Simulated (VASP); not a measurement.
A convergence study with VASP on SnO (space group no. 129 when undisturbed): a few settings are varied, all else stays as given below, so the limit is that of these other settings. One atom is moved off its site, so that forces are finite.

```xyz
4
Lattice="3.7810 0.0000 0.0000 0.0000 3.7810 0.0000 0.0000 0.0000 4.8158" Properties=species:S:1:pos:R:3 pbc="T T T"
Sn     1.8905     0.0000     3.7196
Sn     0.0000     1.8905     1.1462
O      1.8905     1.8905     0.0000
O      0.0000     0.0000     0.0000
```

Method: PBEsol GGA, VASP's PBE PAW potentials (set 64) (plane waves; VASP). The last row used: 400 eV cut-off, 7×7×5 Γ-centred mesh, Fermi-Dirac smearing of 0.020 eV, potentials Sn_d O.

```tsv
setting	pressure (GPa)	irreducible k-points
NBANDS = 20	0.80	30
NBANDS = 21	0.79	30
NBANDS = 22	0.80	30
NBANDS = 23	0.79	30
NBANDS = 24	0.80	30
NBANDS = 26	0.79	30
NBANDS = 30	0.80	30
NBANDS = 36	0.82	30
NBANDS = 52	0.82	30
```

VASP warned of too few bands at NBANDS = 20.

Left out are rungs that failed or repeat a setting and relaxations that didn't move; long series are thinned to 24 rows.

The structure is a typed SnO crystal (space group no. 129). The cell was not relaxed at this level, it is distorted from the ideal structure. The pressure stays between 0.79 and 0.82 GPa throughout; differences this small are numerical scatter, not a physical effect of the empty bands.
